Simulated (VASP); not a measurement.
Calculation: PBE GGA, VASP's PBE PAW potentials (set 64) (plane waves; VASP).

The input files of a VASP run:

POSCAR:
```
Ge62O
1
   11.5673955216     0.0000000000     0.0000000000
    0.0000000000    11.5673955216     0.0000000000
    0.0000000000     0.0000000000    11.5673955216
Ge O
62 1
Direct
  0.4982340331   0.9985786374   0.9985142003
  0.6255951583   0.1243594279   0.1243190750
  0.7515429377   0.2482962231   0.9993570133
  0.8755529759   0.3742442972   0.1243594830
  0.7515370875   0.9993460691   0.2482568626
  0.8755196967   0.1243598893   0.3742152470
  0.9996099924   0.0001775648   0.0001001325
  0.1280290037   0.1235587765   0.1234973329
  0.2525324734   0.2491909493   0.9995231106
  0.3804408008   0.3725291271   0.1285260925
  0.4987793281   0.5009613921   0.0018098425
  0.6272055318   0.6192777113   0.1285720465
  0.7506053356   0.7472972004   0.9996231136
  0.8762277579   0.8718869251   0.1235507008
  0.2525774356   0.9996297933   0.2491144983
  0.3804885260   0.1286470023   0.3725329356
  0.5159793298   0.2578773774   0.2578300673
  0.7418765587   0.4837603527   0.2578584444
  0.8710662853   0.6193612364   0.3725703910
  0.4987834560   0.0018601076   0.5008980530
  0.6272062024   0.1285928189   0.6192202802
  0.7418186419   0.2579485982   0.4836930900
  0.8710032569   0.3727122248   0.6192494226
  0.7506101148   0.9996760509   0.7472620318
  0.8762556580   0.1236157917   0.8717882661
  0.0013505029   0.5016297592   0.9984781120
  0.1298058549   0.6211309002   0.1284349566
  0.2487484534   0.7511427466   0.0031653078
  0.3787910350   0.8700193300   0.1284117702
  0.0006618522   0.2482475144   0.2482577993
  0.1238387815   0.3735839567   0.3735356402
  0.2566641052   0.4974488752   0.2582730835
  0.3868027108   0.6131544576   0.3956392329
  0.5024595972   0.7432754874   0.2582727958
  0.6262816925   0.8761193569   0.3735345024
  0.0013625746   0.9985411085   0.5016026322
  0.1297971003   0.1285360156   0.6211173998
  0.2566902162   0.2583608876   0.4974201908
  0.3868075342   0.3956729869   0.6131721770
  0.6042040475   0.6132888268   0.6132014113
  0.7415144883   0.7432596149   0.4974008123
  0.8714083190   0.8700967119   0.6211041214
  0.2486726175   0.0031857182   0.7510643052
  0.3787197547   0.1284443224   0.8699607125
  0.5024702538   0.2582792790   0.7432704188
  0.6262788912   0.3735604826   0.8761227172
  0.7414893506   0.4974658372   0.7432371677
  0.8713865407   0.6211188428   0.8700718761
  0.0001004771   0.7472433667   0.2491816005
  0.1268440139   0.8729494786   0.3743017099
  0.9979212556   0.5010007863   0.5008810523
  0.1232947272   0.6263571754   0.6262958049
  0.2507601345   0.7490622660   0.5019449481
  0.3733700526   0.8765130441   0.6263304266
  0.0000221503   0.2492728125   0.7471616045
  0.1268169101   0.3743710443   0.8728534328
  0.2507340160   0.5020102571   0.7489986646
  0.3734329574   0.6263670533   0.8764536762
  0.4977553120   0.7491837575   0.7490790623
  0.6254865088   0.8730118441   0.8729629404
  0.9967348704   0.7510613944   0.7510768591
  0.1248095650   0.8749826159   0.8749606656
  0.4693551964   0.5307275405   0.5306226754
```

### KPOINTS
```
Automatic
0
gamma
1 1 1
```

INCAR:
```
SYSTEM = Ge62O
PREC = Normal
ENCUT = 400
EDIFF = 1E-6
NELM = 100
ALGO = Fast
LREAL = Auto
LASPH = .TRUE.
ISMEAR = 0
SIGMA = 0.05
GGA = PE
LMAXMIX = 4
LWAVE = .FALSE.
LCHARG = .FALSE.
NELMIN = 4
ISYM = 0
NELECT = 255.0
ISPIN = 2
NUPDOWN = 3
MAGMOM = 63*0.0476
LORBIT = 11
LHYPERFINE = .TRUE.
```

POTCAR, in this order: Ge O (PBE.64 set). Program: vasp_gam. Read from the step before: WAVECAR.

Output

File OUTCAR:
```
 ion  position               nearest neighbor table
   1  0.498  0.999  0.999-  29 2.53  44 2.53  60 2.53   2 2.53
   2  0.626  0.124  0.124-   3 2.50   5 2.50  17 2.53   1 2.53
   3  0.752  0.248  0.999-  46 2.50   2 2.50   4 2.50  25 2.52
   4  0.876  0.374  0.124-   3 2.50  30 2.50  18 2.53  26 2.53
   5  0.752  0.999  0.248-  35 2.50   2 2.50   6 2.50  14 2.52
   6  0.876  0.124  0.374-   5 2.50  30 2.50  22 2.53  36 2.53
   7  1.000  0.000  0.000-  25 2.51  14 2.51   8 2.51  62 2.51
   8  0.128  0.124  0.123-  15 2.50   9 2.50   7 2.51  30 2.52
   9  0.253  0.249  1.000-   8 2.50  44 2.52  56 2.52  10 2.54
  10  0.380  0.373  0.129-  11 2.50  32 2.53   9 2.54  17 2.54
  11  0.499  0.501  0.002-  10 2.50  12 2.50  58 2.51  46 2.54
  12  0.627  0.619  0.129-  11 2.50  34 2.53  18 2.54  13 2.54
  13  0.751  0.747  1.000-  14 2.50  48 2.52  60 2.52  12 2.54
  14  0.876  0.872  0.124-  13 2.50  49 2.50   7 2.51   5 2.52
  15  0.253  1.000  0.249-   8 2.50  29 2.52  50 2.52  16 2.54
  16  0.380  0.129  0.373-  20 2.50  38 2.53  17 2.54  15 2.54
  17  0.516  0.258  0.258-   2 2.53  16 2.54  10 2.54
  18  0.742  0.484  0.258-   4 2.53  12 2.54  19 2.54
  19  0.871  0.619  0.373-  51 2.50  41 2.53  49 2.54  18 2.54
  20  0.499  0.002  0.501-  16 2.50  21 2.50  54 2.51  35 2.54
  21  0.627  0.129  0.619-  20 2.50  45 2.53  22 2.54  24 2.54
  22  0.742  0.258  0.484-   6 2.53  23 2.54  21 2.54
  23  0.871  0.373  0.619-  51 2.50  47 2.53  22 2.54  55 2.54
  24  0.751  1.000  0.747-  25 2.50  42 2.52  60 2.52  21 2.54
...
```

**OSZICAR**
```
       N       E                     dE             d eps       ncg     rms          rms(c)
DAV:   1    -0.273362985305E+03   -0.27336E+03   -0.29349E-05   880   0.139E-02    0.483E-03
RMM:   2    -0.273362981916E+03    0.33894E-05   -0.11570E-05   663   0.546E-03    0.185E-03
RMM:   3    -0.273362981849E+03    0.66758E-07   -0.63179E-06   576   0.287E-03    0.117E-03
RMM:   4    -0.273362981878E+03   -0.29527E-07   -0.60843E-07   408   0.125E-03
   1 F= -.27336298E+03 E0= -.27335827E+03  d E =-.941389E-02  mag=     3.0000
```

OUTCAR:
```
------------------------ aborting loop because EDIFF is reached ----------------------------------------
  FORCE on cell =-STRESS in cart. coord.  units (eV):
  Direction    XX          YY          ZZ          XY          YZ          ZX
  --------------------------------------------------------------------------------------
  Total       11.5548774     11.5775346     11.5844399     -2.6358765      2.6396383     -2.6304580
  in kB       11.9610462     11.9844998     11.9916479     -2.7285309      2.7324250     -2.7229220
  external PRESSURE =      11.9790646 kB  Pullay stress =       0.0000000 kB
  volume of cell :     1547.77
      direct lattice vectors                 reciprocal lattice vectors
    11.567395522  0.000000000  0.000000000     0.086449884  0.000000000  0.000000000
     0.000000000 11.567395522  0.000000000     0.000000000  0.086449884  0.000000000
     0.000000000  0.000000000 11.567395522     0.000000000  0.000000000  0.086449884
 POSITION                                       TOTAL-FORCE (eV/Angst)
 -----------------------------------------------------------------------------------
      5.76327     11.55095     11.55021         0.004598      0.004732      0.004071
      7.23651      1.43851      1.43805         0.017374     -0.013531     -0.010944
      8.69339      2.87214     11.55996         0.015076     -0.008642     -0.013404
     10.12787      4.32903      1.43852         0.014246     -0.018482     -0.012734
      8.69333     11.55983      2.87169         0.011929     -0.009383     -0.007518
     10.12748      1.43852      4.32870         0.013591     -0.010133     -0.017849
     11.56288      0.00205      0.00116         0.013445     -0.010839     -0.010531
      1.48096      1.42925      1.42854         0.008619      0.010196      0.008955
      2.92114      2.88249     11.56188         0.005893     -0.004292     -0.008806
      4.40071      4.30919      1.48671         0.001748      0.020473      0.007147
      5.76958      5.79482      0.02094         0.000067      0.002227     -0.003975
      7.25513      7.16343      1.48724        -0.017316      0.002093      0.002841
      8.68255      8.64428     11.56304         0.004186     -0.006096     -0.004512
     10.13567     10.08546      1.42916        -0.009921     -0.012036      0.010914
      2.92166     11.56311      2.88161         0.006363     -0.007196     -0.001058
      4.40126      1.48811      4.30924        -0.002483      0.003719      0.016829
      5.96854      2.98297      2.98242        -0.003022      0.007077      0.004547
      8.58158      5.59585      2.98275        -0.001914      0.004262      0.005522
     10.07597      7.16440      4.30967        -0.000446     -0.004599      0.012101
      5.76963      0.02152      5.79409        -0.001372     -0.005884      0.004967
      7.25514      1.48748      7.16277        -0.016989      0.004790      0.004062
      8.58091      2.98379      5.59507        -0.000180      0.001916      0.003436
     10.07524      4.31131      7.16310         0.003466      0.010146     -0.003904
      8.68260     11.56365      8.64388         0.004547     -0.004987     -0.008239
     10.13600      1.42991     10.08432        -0.014269      0.011460     -0.006526
      0.01562      5.80255     11.54979        -0.009893     -0.007519      0.010053
      1.50152      7.18487      1.48566        -0.006908      0.003646      0.007221
      2.87737      8.68877      0.03661        -0.004687     -0.000026     -0.001798
      4.38163     10.06386      1.48539        -0.005756      0.009779      0.007631
      0.00766      2.87158      2.87170         0.002203     -0.005079     -0.006831
      1.43249      4.32139      4.32083         0.013953      0.003139      0.002529
      2.96894      5.75419      2.98755         0.003431      0.005049      0.015797
      4.47430      7.09260      4.57652        -0.009101      0.007779      0.007768
      5.81215      8.59776      2.98754        -0.004580     -0.008280      0.016004
      7.24445     10.13442      4.32082        -0.003106     -0.016699      0.001454
      0.01576     11.55052      5.80224        -0.009467      0.009755     -0.005732
      1.50141      1.48683      7.18471        -0.006868      0.009343     -0.000072
      2.96924      2.98856      5.75386         0.001129      0.015275      0.006117
      4.47436      4.57691      7.09281        -0.007155      0.009316      0.005061
      6.98907      7.09415      7.09314        -0.012483      0.004202      0.006168
      8.57739      8.59758      5.75363        -0.015426      0.002161      0.009503
     10.07992     10.06475      7.18456        -0.007948      0.001427      0.005227
      2.87649      0.03685      8.68786        -0.002373      0.001392      0.004575
      4.38080      1.48577     10.06318        -0.004072      0.004920      0.009615
      5.81227      2.98762      8.59770        -0.004902      0.016129     -0.008944
      7.24442      4.32112     10.13446        -0.001956      0.001582     -0.018681
      8.57710      5.75438      8.59732        -0.018644      0.007947      0.000440
     10.07967      7.18473     10.06447        -0.008160      0.005388      0.002342
      0.00116      8.64366      2.88238         0.008103     -0.003498     -0.005310
      1.46725     10.09775      4.32970         0.005874     -0.002457      0.002046
     11.54335      5.79527      5.79389         0.002560     -0.000379      0.001888
      1.42620      7.24532      7.24461         0.012563     -0.009490     -0.011053
      2.90064      8.66470      5.80620         0.007969     -0.011549      0.012637
      4.31892     10.13897      7.24501         0.010376     -0.008353     -0.010597
      0.00026      2.88344      8.64271         0.010820     -0.001715     -0.004925
      1.46694      4.33050     10.09664         0.004493      0.000324     -0.001293
      2.90034      5.80695      8.66396         0.011233      0.013752     -0.009738
      4.31965      7.24544     10.13829         0.005009     -0.007113     -0.010338
      5.75773      8.66610      8.66489        -0.010725     -0.010342     -0.007431
      7.23525     10.09847     10.09791        -0.006461     -0.004727     -0.004625
     11.52963      8.68782      8.68800        -0.009996      0.005511      0.001979
      1.44372     10.12127     10.12102         0.012267     -0.004980     -0.004006
      5.42922      6.13914      6.13792         0.001449     -0.002605     -0.000070
 -----------------------------------------------------------------------------------
    total drift:                                0.001020      0.003114      0.010673
  FREE ENERGIE OF THE ION-ELECTRON SYSTEM (eV)
  ---------------------------------------------------
  free  energy   TOTEN  =      -273.3629818783 eV

  energy  without entropy=     -273.3535679891  energy(sigma->0) =     -273.35827493

 total charge

# of ion       s       p       d       tot
------------------------------------------
    1        1.158   1.166   0.050   2.374
    2        1.148   1.199   0.050   2.397
    3        1.140   1.210   0.052   2.403
    4        1.148   1.198   0.050   2.396
    5        1.140   1.210   0.052   2.403
    6        1.148   1.198   0.050   2.396
    7        1.147   1.199   0.052   2.398
    8        1.141   1.207   0.052   2.400
    9        1.141   1.187   0.051   2.378
   10        1.148   1.182   0.049   2.378
   11        1.146   1.199   0.051   2.396
   12        1.148   1.181   0.049   2.378
   13        1.141   1.187   0.051   2.378
   14        1.141   1.207   0.052   2.400
   15        1.141   1.187   0.051   2.378
   16        1.148   1.182   0.049   2.378
   17        1.218   1.037   0.038   2.292
   18        1.218   1.037   0.038   2.292
   19        1.148   1.182   0.049   2.378
   20        1.146   1.199   0.051   2.396
   21        1.148   1.181   0.049   2.378
...
```
(Selected blocks of OUTCAR.)

**OUTCAR**
```
 val. band max:        2.9617722283   @ k =   0.0000   0.0000   0.0000

 cond. band min:       2.9502399084   @ k =   0.0000   0.0000   0.0000


 Fermi energy:         3.0270186590

 spin component 1

 k-point     1 :       0.0000    0.0000    0.0000
  band No.  band energies     occupation
      1     -16.2190      1.00000
      2      -9.1204      1.00000
      3      -8.2437      1.00000
      4      -8.2432      1.00000
      5      -8.2026      1.00000
      6      -8.2018      1.00000
      7      -8.1858      1.00000
      8      -8.0690      1.00000
      9      -7.4773      1.00000
     10      -7.4764      1.00000
     11      -7.4549      1.00000
     12      -7.4545      1.00000
     13      -7.4388      1.00000
     14      -7.4214      1.00000
     15      -7.4208      1.00000
     16      -7.4045      1.00000
     17      -7.4041      1.00000
     18      -7.3838      1.00000
     19      -7.3715      1.00000
     20      -7.3271      1.00000
     21      -7.1946      1.00000
     22      -7.1939      1.00000
     23      -6.9234      1.00000
     24      -6.1665      1.00000
     25      -5.7362      1.00000
     26      -5.7349      1.00000
     27      -5.5994      1.00000
     28      -5.5761      1.00000
     29      -5.5760      1.00000
     30      -5.5599      1.00000
     31      -5.5503      1.00000
     32      -5.5503      1.00000
     33      -5.5036      1.00000
     34      -5.4779      1.00000
     35      -5.4776      1.00000
     36      -5.4487      1.00000
     37      -5.4476      1.00000
     38      -5.4246      1.00000
     39      -5.3315      1.00000
     40      -5.3311      1.00000
     41      -4.6581      1.00000
     42      -4.3080      1.00000
     43      -4.3077      1.00000
     44      -4.2385      1.00000
     45      -4.1003      1.00000
     46      -3.6894      1.00000
     47      -3.6886      1.00000
     48      -3.6406      1.00000
     49      -3.3523      1.00000
...
```

At this cut-off the stress carries a Pulay error, which pulls relaxed volumes low. The cell is charged, with a uniform compensating background.  The supercell is sampled at Γ alone, which is coarse: total energies, pressure and levels can be off, energies of defects by several tenths of an eV.

The cell is a supercell with a defect, built from Ge (diamond): O_Ge-vac_Ge, charge -1.
